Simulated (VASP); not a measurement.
A VASP 6.6.1 single-point calculation on LaN

INCAR

```
ISIF = 2
LREAL = .FALSE.
IBRION = -1
METAGGA = RSCAN
ENCUT = 520
NSW = 0
PREC = Accurate
SIGMA = 0.02
NELM = 54
EDIFF = 1E-7
ISMEAR = -1
LASPH = .TRUE.
LCHARG = .FALSE.
LWAVE = .FALSE.
NBANDS = 15
```

KPOINTS

```
KPOINTS created by Atomic Simulation Environment
0
Gamma
6 6 6
0 0 0
```

POSCAR

```
La N
 1.0000000000000000
    -0.0336000000000000    2.9091000000000000    2.7907999999999999
     2.8706999999999998    0.0177000000000000    2.7395999999999998
     2.8624000000000001    2.8494000000000002    0.0261000000000000
 La  N
   1   1
Cartesian
  2.8921006000000000  2.9066165100000001  0.2537473200000000
  1.4747725500000000  1.4674545000000001  1.2830162700000001
```

The recommended PBE PAW datasets give the neutral cell 16 valence electrons.

Command

```
mpirun -np 1 vasp_std
```

OSZICAR

```
N       E                     dE             d eps       ncg     rms          rms(c)
DAV:   1     0.871028073625E+02    0.87103E+02   -0.61645E+03  3464   0.153E+03
DAV:   2    -0.523639754109E+02   -0.13947E+03   -0.12395E+03  4229   0.233E+02
DAV:   3    -0.732450170187E+02   -0.20881E+02   -0.20180E+02  5100   0.117E+02
DAV:   4    -0.740377241240E+02   -0.79271E+00   -0.78743E+00  5561   0.212E+01
DAV:   5    -0.740785733473E+02   -0.40849E-01   -0.40840E-01  5002   0.439E+00    0.105E+01
DAV:   6    -0.651495852147E+02    0.89290E+01   -0.22075E+01  5920   0.299E+01    0.444E+00
DAV:   7    -0.653642237226E+02   -0.21464E+00   -0.10926E+00  5955   0.111E+01    0.275E+00
DAV:   8    -0.654075578893E+02   -0.43334E-01   -0.63587E-01  6616   0.729E+00    0.128E+00
DAV:   9    -0.653718159552E+02    0.35742E-01   -0.26667E-01  5798   0.387E+00    0.358E-01
DAV:  10    -0.653731911608E+02   -0.13752E-02   -0.24551E-02  5712   0.108E+00    0.210E-01
DAV:  11    -0.653721603548E+02    0.10308E-02   -0.77860E-03  5349   0.542E-01    0.564E-02
DAV:  12    -0.653721675729E+02   -0.72181E-05   -0.41070E-04  5629   0.193E-01    0.175E-02
DAV:  13    -0.653721767093E+02   -0.91364E-05   -0.38201E-05  5432   0.511E-02    0.526E-03
DAV:  14    -0.653721762949E+02    0.41438E-06   -0.11262E-05  6346   0.262E-02    0.378E-03
DAV:  15    -0.653721763247E+02   -0.29844E-07   -0.15373E-06  6117   0.968E-03    0.105E-03
DAV:  16    -0.653721762483E+02    0.76484E-07   -0.10118E-07  3094   0.272E-03
   1 F= -.65372176E+02 E0= -.65372176E+02  d E =-.127996E-11
```

From OUTCAR

```
k-points           NKPTS =    112   k-points in BZ     NKDIM =    112   number of bands    NBANDS=     15

   NELECT =      16.0000    total number of electrons

   dimension x,y,z NGX =    30 NGY =   30 NGZ =   30
   dimension x,y,z NGXF=    60 NGYF=   60 NGZF=   60

  energy-cutoff  :      520.00
  volume of cell :       45.54
      direct lattice vectors                 reciprocal lattice vectors
    -0.033600000  2.909100000  2.790800000    -0.171390452  0.170537458  0.178490312
     2.870700000  0.017700000  2.739600000     0.172936742 -0.175419739  0.184937737
     2.862400000  2.849400000  0.026100000     0.173907133  0.177930235 -0.183378804

 k-points in reciprocal lattice and weights: KPOINTS created by Atomic Simulation Env
   0.00000000  0.00000000  0.00000000       0.005
   0.16666667 -0.00000000  0.00000000       0.009
   0.33333333 -0.00000000  0.00000000       0.009
   0.50000000  0.00000000 -0.00000000       0.005
   0.00000000  0.16666667  0.00000000       0.009
   0.16666667  0.16666667  0.00000000       0.009
   0.33333333  0.16666667  0.00000000       0.009
   0.50000000  0.16666667 -0.00000000       0.009
   ...

 E-fermi :   6.2002

 k-point     1 :       0.0000    0.0000    0.0000
  band No.  band energies     occupation
      1     -26.2436      2.00000
      2      -9.3573      2.00000
      3      -9.3236      2.00000
      4      -9.2014      2.00000
      5      -6.6258      2.00000
      6       3.6410      2.00000
      7       3.8103      2.00000
      8       3.9557      2.00000
      9       7.0202      0.00000
     10       9.7299      0.00000
     11       9.9320      0.00000
     12      10.0212      0.00000
     13      10.4830      0.00000
     14      10.5296      0.00000
     15      10.5818      0.00000

 k-point     2 :       0.1667   -0.0000    0.0000
  band No.  band energies     occupation
      1     -26.2170      2.00000
      2      -9.7171      2.00000
      3      -9.3953      2.00000
      4      -9.2286      2.00000
      5      -6.3864      2.00000
      6       3.6864      2.00000
      7       3.9434      2.00000
      8       3.9736      2.00000
      9       7.8168      0.00000
     10       9.7340      0.00000
     11       9.7872      0.00000
     12       9.9488      0.00000
     13      10.3666      0.00000
     14      10.3743      0.00000
     15      10.5848      0.00000

 k-point     3 :       0.3333   -0.0000    0.0000
  band No.  band energies     occupation
      1     -26.1629      2.00000
      2     -10.3394      2.00000
      3      -9.4742      2.00000
      4      -9.2750      2.00000
      5      -6.1043      2.00000
      6       3.7999      2.00000
      7       4.2564      2.00000
      8       4.3153      2.00000
      9       8.5775      0.00000
     10       9.7329      0.00000
     11       9.8571      0.00000
     12      10.1359      0.00000
     13      10.3202      0.00000
     14      10.3647      0.00000
     15      10.5873      0.00000

 ...

  Total        0.1671010      0.2066136     -0.4715226      1.4217293     -0.2670507      0.0548525
  in kB        5.8784316      7.2684417    -16.5876483     50.0148802     -9.3945502      1.9296515
  external PRESSURE =      -1.1469250 kB  Pullay stress =       0.0000000 kB

 POSITION                                       TOTAL-FORCE (eV/Angst)
 -----------------------------------------------------------------------------------
      2.89210      2.90662      0.25375         0.071923     -0.073304     -1.595285
      1.47477      1.46745      1.28302        -0.071923      0.073304      1.595285
 -----------------------------------------------------------------------------------
    total drift:                                0.000542      0.000157      0.000263

  FREE ENERGIE OF THE ION-ELECTRON SYSTEM (eV)
  ---------------------------------------------------
  free  energy   TOTEN  =       -65.3721762483 eV

  energy  without entropy=      -65.3721762483  energy(sigma->0) =      -65.37217625
```

It converged. Results: gap between bands v and c on the k mesh 1.26 eV; least direct gap on the k mesh 1.91 eV; pressure -0.1 GPa; largest force 1.60 eV/Å. Band v is the last that the valence electrons fill when counted band by band, and c is the next.

On sound settings PBEsol gives a gap of 0.83 eV on its mesh and a pressure of -2.1 GPa for the intended cell.

The run took about 6.2 min on one core of a shared host (Intel Xeon Platinum 8488C) and held 0.24 GiB at most.
